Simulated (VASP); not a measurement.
Level of theory: PBE GGA, VASP's PBE PAW potentials (set 64) (plane waves; VASP).

VASP input:

### KPOINTS
```
Automatic mesh
0
Gamma
11 11 3
0 0 0
```

### INCAR
```
ALGO  =  Normal
EDIFF  =  1E-6
EDIFFG  =  -0.01
ENCUT  =  300
GGA  =  PE
IBRION  =  2
ISIF  =  3
ISMEAR  =  0
LASPH  =  T
LCHARG  =  F
LMAXMIX  =  6
LREAL  =  F
LWAVE  =  F
NELM  =  100
NSW  =  50
PREC  =  Accurate
SIGMA  =  0.272
SYSTEM  =  Re
```

File POSCAR:
```
Re
1
    2.7495150000     0.0000000000     0.0000000000
   -1.3747580000     2.3811500000     0.0000000000
    0.0000000000     0.0000000000     8.8843230000
Re
4
Direct
  0.0000000000   0.0000000000   0.0000000000
  0.0000000000   0.0000000000   0.5000000000
  0.3333330000   0.6666670000   0.2500000000
  0.6666670000   0.3333330000   0.7500000000
```

POTCAR, in this order: Re (PBE.64 set). Program: vasp_std.

At this cut-off the stress carries a Pulay error, which pulls relaxed volumes low. Energy and stress use the plane-wave basis of the starting cell. Unless said otherwise, spin-orbit coupling is left out, though it shifts the bands of the heavy elements here.

Task: Estimate the energy per atom (σ→0), volume per atom, band gap (on the k-mesh).

Result: 
| Item | Result |
|---|---|
| energy per atom (σ→0) | -12.403 eV/atom |
| band gap (on the k-mesh) | none (metal, semimetal or under 0.01 eV) |
| volume per atom | 14.85 Å³/atom |

### OSZICAR
```
...
DAV:   4    -0.496663857342E+02   -0.51117E-06   -0.10909E-06   696   0.360E-02
   8 F= -.49666386E+02 E0= -.49612963E+02  d E =0.212221E-04
       N       E                     dE             d eps       ncg     rms          rms(c)
DAV:   1    -0.496664214576E+02   -0.36235E-04   -0.26562E-03  1454   0.241E+00    0.164E-01
DAV:   2    -0.496664204013E+02    0.10563E-05   -0.88024E-05  1720   0.315E-01    0.662E-02
DAV:   3    -0.496664159593E+02    0.44420E-05   -0.16008E-05  1700   0.121E-01    0.134E-02
DAV:   4    -0.496664153687E+02    0.59056E-06   -0.10388E-06   684   0.358E-02
   9 F= -.49666415E+02 E0= -.49613047E+02  d E =-.841238E-05
```

The structure comes from a computed database's Re entry. It is a double-hcp stacking (four layers), not the hcp phase that real rhenium takes. This run relaxes it. Symmetry was kept, so distortions that lower it aren't found. The run is one of a series of settings (EDIFFG = -0.01, IBRION = 2, ISIF = 3, NSW = 50 against the base run), some of them coarse on purpose. VASP warned that the highest band is occupied, so more bands are needed.
